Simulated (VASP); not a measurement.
OSZICAR of a VASP run on NbO2 (space group P4_2/mnm):

### OSZICAR
```
       N       E                     dE             d eps       ncg     rms          rms(c)
DAV:   1     0.499074356852E+03    0.49907E+03   -0.24954E+04  3616   0.142E+03
DAV:   2    -0.333837159626E+02   -0.53246E+03   -0.52186E+03  4958   0.580E+02
DAV:   3    -0.693161727551E+02   -0.35932E+02   -0.35321E+02  5768   0.136E+02
DAV:   4    -0.717165772153E+02   -0.24004E+01   -0.23912E+01  6110   0.280E+01
DAV:   5    -0.717734112731E+02   -0.56834E-01   -0.56654E-01  5590   0.410E+00    0.222E+01
DAV:   6    -0.616238980767E+02    0.10150E+02   -0.62344E+01  5108   0.521E+01    0.838E+00
DAV:   7    -0.613693269804E+02    0.25457E+00   -0.43596E+00  6164   0.138E+01    0.454E+00
DAV:   8    -0.613180009542E+02    0.51326E-01   -0.35524E-01  5554   0.387E+00    0.125E+00
DAV:   9    -0.613178638806E+02    0.13707E-03   -0.27261E-02  5138   0.132E+00    0.307E-01
DAV:  10    -0.613180370986E+02   -0.17322E-03   -0.32619E-03  5576   0.461E-01    0.407E-02
DAV:  11    -0.613180452400E+02   -0.81414E-05   -0.13496E-04  5868   0.835E-02    0.155E-02
DAV:  12    -0.613180418025E+02    0.34375E-05   -0.17682E-05  5208   0.403E-02    0.773E-03
DAV:  13    -0.613180418137E+02   -0.11255E-07   -0.68111E-07  2832   0.744E-03
   1 F= -.61318042E+02 E0= -.61305916E+02  d E =-.242525E-01
```

**Question.** Which electronic solver shows in the log?

**Answer.** It is blocked Davidson (ALGO = Normal, or the opening steps of other solvers). The INCAR had ALGO = Normal.

**Question.** Can the final energy be trusted as converged?

**Answer.** The calculation finished and met its thresholds. It stopped with EDIFF = 1E-6, NELM = 100 (LDA (Ceperley-Alder, Perdew-Zunger), plane waves, VASP's LDA PAW potentials (set 64)).

The structure comes from a computed database's NbO2 entry (P4_2/mnm); how it stands against other phases isn't given here. The cell was not relaxed at this level, and its volume differs by -5.9 % from the start's.
